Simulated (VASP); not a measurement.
Calculation: HSE06 screened hybrid, VASP's PBE PAW potentials (set 64) (plane waves; VASP).

VASP input:

File KPOINTS:
```
K-points
0
G
  1 1 1
```

POSCAR:
```
C36Si35
1
    4.6409808259    -8.0384148410     0.0000000000
    4.6409808259     8.0384148410     0.0000000000
    0.0000000000     0.0000000000    10.1276834097
Si C
35 36
Direct
  0.9989345385   0.0002539784   0.0003126445
  0.0023080260   0.0026978834   0.4995673913
  0.2215721205   0.1099230838   0.7507742646
  0.1174148503   0.2254248308   0.2506794530
  0.9990640419   0.3321306087   0.0002918146
  0.0025396964   0.3330296283   0.4995129182
  0.2217626711   0.4450281874   0.7507011105
  0.1114695512   0.5552772910   0.2511781736
  0.0000080076   0.6667080821   0.9997446031
  0.0000314359   0.6666864830   0.5002354062
  0.2228313674   0.7781250423   0.7489620770
  0.1114188549   0.8896936682   0.2512146071
  0.3345689298   0.0003471337   0.0003109183
  0.3336820750   0.0028694010   0.4995491109
  0.5552669942   0.1115326569   0.7510187638
  0.4412049779   0.2255329660   0.2507056902
  0.3332469544   0.3333017217   0.0035939248
  0.5566489496   0.4450477118   0.7507418288
  0.4411543733   0.5491973510   0.2506548493
  0.3346383402   0.6677026815   0.0002901619
  0.3337071742   0.6643461354   0.4995166031
  0.5553168528   0.7772779743   0.7510055967
  0.4439651815   0.8887985616   0.2513506231
  0.6666656774   0.0001027268   0.0006987822
  0.6666588890   0.0001601815   0.5008066241
  0.8895214445   0.1114397585   0.7510119759
  0.7779704782   0.2228028387   0.2513530684
  0.6663980708   0.3322043714   0.0003172590
  0.6639180594   0.3331323378   0.4995304624
  0.8886850439   0.4439132425   0.7489593114
  0.7769925529   0.5553393993   0.2511902564
  0.6663551045   0.6677461396   0.0003062314
  0.6638173238   0.6642949424   0.4995478097
  0.8885893499   0.7780523756   0.7489938644
  0.7778511998   0.8887806750   0.2513735469
  0.9984488983   0.9990259448   0.8140166534
  0.9999322181   0.0004508637   0.3120334501
  0.2089330874   0.0847494197   0.5706850573
  0.1076593412   0.2204787005   0.0595255040
  0.9986160857   0.3328284115   0.8139684755
  0.0000689994   0.3330213739   0.3120228193
  0.2092778168   0.4575913076   0.5706094585
  0.1111846951   0.5555708797   0.0613126075
  0.0000603361   0.6667192536   0.8116936649
  0.9999609208   0.6667768728   0.3122354041
  0.2233780137   0.7784284499   0.5601083661
  0.1111173436   0.8890192826   0.0613423290
  0.3339011676   0.9991052499   0.8139972246
  0.3336387832   0.0005698703   0.3120445043
  0.5556177404   0.1112246853   0.5616694675
  0.4461015562   0.2206046139   0.0595557974
  0.3332849336   0.3332775349   0.8132631042
  0.3332407411   0.3333672212   0.2922527892
  0.5816810150   0.4576297103   0.5706580849
  0.4460861709   0.5589018064   0.0594981822
  0.3339323123   0.6682039282   0.8139517313
  0.3337317376   0.6667344880   0.3119966595
  0.5556461214   0.7780487939   0.5616804286
  0.4451484523   0.8893427733   0.0625240377
  0.6667168684   0.0001196371   0.8128413006
  0.6666454384   0.0001634142   0.3133973388
  0.8887778906   0.1111252183   0.5616841137
  0.7774632882   0.2216265428   0.0624978937
  0.6676657375   0.3329141429   0.8139941318
  0.6661520823   0.3331171300   0.3120640954
  0.8884084922   0.4433418572   0.5600977760
  0.7777282187   0.5556961791   0.0613328330
  0.6675841747   0.6681864216   0.8139873494
  0.6661527151   0.6667297893   0.3120254983
  0.8882643551   0.7782902540   0.5601330448
  0.7773780925   0.8893329258   0.0625600966
```

### INCAR
```
# general
SYSTEM   = C36Si35
PREC     = Normal
ENCUT    = 400
LREAL    = Auto
LASPH    = .TRUE.
ISYM     = 0
NELECT   = 286.0

# electronic loop
EDIFF    = 1E-5
NELM     = 50
NELMIN   = 4
ALGO     = Normal

# smearing
ISMEAR   = 0
SIGMA    = 0.05

# functional
GGA      = PE
LHFCALC  = .TRUE.
AEXX     = 0.25
HFSCREEN = 0.2
PRECFOCK = Fast

# spin
ISPIN    = 2
MAGMOM   = 71*0.0282
NUPDOWN  = 2

# ions
ISIF     = 0

# output
LWAVE    = .FALSE.
LCHARG   = .FALSE.
LORBIT   = 10
```

POTCAR, in this order: Si C (PBE.64 set). Program: vasp_gam. Read from the step before: WAVECAR.

Output of the run:

### OSZICAR
```
       N       E                     dE             d eps       ncg     rms          rms(c)
DAV:   1    -0.590473740291E+03   -0.59047E+03   -0.11152E+01   720   0.786E+00    0.156E+01
DAV:   2    -0.590559183889E+03   -0.85444E-01   -0.34842E-01   783   0.127E+00    0.113E+01
DAV:   3    -0.590542787690E+03    0.16396E-01   -0.21861E-02   846   0.325E-01    0.669E+00
DAV:   4    -0.590536523711E+03    0.62640E-02   -0.53866E-03   828   0.149E-01    0.387E+00
DAV:   5    -0.590534497737E+03    0.20260E-02   -0.12894E-03   810   0.744E-02    0.221E+00
DAV:   6    -0.590533817911E+03    0.67983E-03   -0.33076E-04   783   0.402E-02    0.126E+00
DAV:   7    -0.590533597595E+03    0.22032E-03   -0.93410E-05   774   0.227E-02    0.722E-01
DAV:   8    -0.590533527584E+03    0.70011E-04   -0.26842E-05   522   0.135E-02    0.418E-01
DAV:   9    -0.590533507195E+03    0.20389E-04   -0.13197E-05   459   0.994E-03    0.236E-01
DAV:  10    -0.590533502354E+03    0.48416E-05   -0.40240E-06   450   0.557E-03
   1 F= -.59053350E+03 E0= -.59053350E+03  d E =-.146539E-11  mag=     2.0000
```

**OUTCAR**
```
------------------------ aborting loop because EDIFF is reached ----------------------------------------
  volume of cell :      755.65
      direct lattice vectors                 reciprocal lattice vectors
     4.640980826 -8.038414841  0.000000000     0.107735847 -0.062201318  0.000000000
     4.640980826  8.038414841  0.000000000     0.107735847  0.062201318  0.000000000
     0.000000000  0.000000000 10.127683410     0.000000000  0.000000000  0.098739263
  FREE ENERGIE OF THE ION-ELECTRON SYSTEM (eV)
  ---------------------------------------------------
  free  energy   TOTEN  =      -590.5335023538 eV

  energy  without entropy=     -590.5335023538  energy(sigma->0) =     -590.53350235

  exchange ACFDT corr.  =         0.00000000  see jH, gK, PRB 81, 115126

 total charge

# of ion       s       p       d       tot
------------------------------------------
    1        0.708   0.996   0.000   1.704
    2        0.712   1.001   0.000   1.713
    3        0.710   0.996   0.000   1.706
    4        0.707   0.992   0.000   1.699
    5        0.708   0.996   0.000   1.704
    6        0.712   1.001   0.000   1.713
    7        0.710   0.996   0.000   1.706
    8        0.709   0.984   0.000   1.694
    9        0.707   0.986   0.000   1.692
   10        0.710   0.981   0.000   1.691
   11        0.712   0.982   0.000   1.693
   12        0.709   0.984   0.000   1.694
   13        0.708   0.996   0.000   1.704
   14        0.712   1.001   0.000   1.713
   15        0.710   0.984   0.000   1.694
   16        0.707   0.992   0.000   1.699
   17        0.702   0.968   0.000   1.670
   18        0.710   0.996   0.000   1.706
   19        0.707   0.992   0.000   1.698
   20        0.708   0.996   0.000   1.704
   21        0.712   1.001   0.000   1.713
   22        0.710   0.984   0.000   1.694
   23        0.710   0.987   0.000   1.697
   24        0.709   0.990   0.000   1.699
   25        0.710   0.989   0.000   1.699
   26        0.710   0.984   0.000   1.694
   27        0.710   0.987   0.000   1.697
   28        0.708   0.996   0.000   1.704
   29        0.712   1.001   0.000   1.713
   30        0.711   0.982   0.000   1.693
   31        0.709   0.984   0.000   1.694
   32        0.708   0.996   0.000   1.704
   33        0.712   1.001   0.000   1.713
   34        0.712   0.982   0.000   1.693
   35        0.710   0.987   0.000   1.697
   36        0.829   1.733   0.000   2.562
   37        0.828   1.727   0.000   2.555
   38        0.861   1.657   0.000   2.518
   39        0.833   1.734   0.000   2.567
   40        0.829   1.733   0.000   2.561
   41        0.828   1.727   0.000   2.555
   42        0.861   1.656   0.000   2.517
   43        0.827   1.721   0.000   2.549
   44        0.826   1.724   0.000   2.550
   45        0.827   1.729   0.000   2.556
   46        0.838   1.702   0.000   2.540
   47        0.827   1.721   0.000   2.549
   48        0.829   1.733   0.000   2.562
   49        0.828   1.727   0.000   2.555
   50        0.831   1.724   0.000   2.555
   51        0.833   1.734   0.000   2.567
   52        0.830   1.706   0.000   2.536
   53        0.838   1.762   0.000   2.600
   54        0.861   1.657   0.000   2.518
   55        0.833   1.734   0.000   2.567
   56        0.829   1.733   0.000   2.561
   57        0.828   1.727   0.000   2.555
   58        0.831   1.724   0.000   2.555
   59        0.829   1.734   0.000   2.563
   60        0.827   1.728   0.000   2.554
   61        0.827   1.730   0.000   2.557
   62        0.831   1.724   0.000   2.555
   63        0.829   1.734   0.000   2.562
   64        0.829   1.733   0.000   2.561
   65        0.828   1.727   0.000   2.555
   66        0.838   1.702   0.000   2.540
   67        0.827   1.721   0.000   2.549
   68        0.829   1.733   0.000   2.562
   69        0.828   1.727   0.000   2.555
   70        0.838   1.702   0.000   2.540
   71        0.829   1.734   0.000   2.563
--------------------------------------------------
tot         54.801  96.625   0.000 151.426

 magnetization (x)

# of ion       s       p       d       tot
------------------------------------------
    1        0.000   0.000   0.000   0.000
    2       -0.003  -0.005   0.000  -0.008
    3       -0.003  -0.006   0.000  -0.009
    4        0.000   0.000   0.000   0.000
    5        0.000   0.000   0.000   0.000
    6       -0.003  -0.005   0.000  -0.008
    7       -0.003  -0.006   0.000  -0.009
    8       -0.000  -0.000   0.000  -0.000
    9       -0.000   0.000   0.000   0.000
   10       -0.002  -0.001   0.000  -0.003
   11       -0.000  -0.001   0.000  -0.001
   12       -0.000  -0.000   0.000  -0.000
   13        0.000   0.000   0.000   0.000
   14       -0.003  -0.005   0.000  -0.008
...
```
(Selected blocks of OUTCAR.)

The cell is charged, with a uniform compensating background. The supercell is sampled at Γ alone, which is coarse: total energies, pressure and levels can be off, energies of defects by several tenths of an eV.

The cell is a supercell with a defect, built from SiC (4h): vac_Si, charge -2. The cell's shape comes from a PBE relaxation.
